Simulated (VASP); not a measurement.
Band gaps of InGaN2 (space group P3m1) from VASP (PAW), without and with spin-orbit coupling. Semilocal levels are at their own relaxed cell, hybrids and mBJ at PBE's; 0.00 means no gap at that level.

The cell of the LDA run:

```xyz
4
Lattice="3.3265 0.0000 0.0000 -1.6632 2.8808 0.0000 0.0000 0.0000 5.4562" Properties=species:S:1:pos:R:3 pbc="T T T"
In     0.0000     0.0000     5.4405
Ga     1.6632     0.9603     2.7059
N      1.6632     0.9603     0.7968
N      0.0000     0.0000     3.2874
```

```json
[
 {"level": "LDA", "gap without SOC (eV)": "0.45", "gap with SOC (eV)": "___", "shift (eV)": "___"},
 {"level": "PBEsol", "gap without SOC (eV)": "0.31", "gap with SOC (eV)": "___", "shift (eV)": "___"}
]
```

**Question.** Complete the blanks.

**Answer.** 
- LDA, gap with SOC (eV): 0.45
- LDA, shift (eV): +0.00
- PBEsol, gap with SOC (eV): 0.31
- PBEsol, shift (eV): +0.00

Only levels that ran to the end are used. Left out are those held back, those with too coarse a band path, GW runs whose mesh misses a band edge, hybrids' fits of cells that aren't cubic and levels without matching references; a question may draw on a part of the rest.

The structure comes from a computed database's InGaN2 entry (P3m1); how it stands against other phases isn't given here.
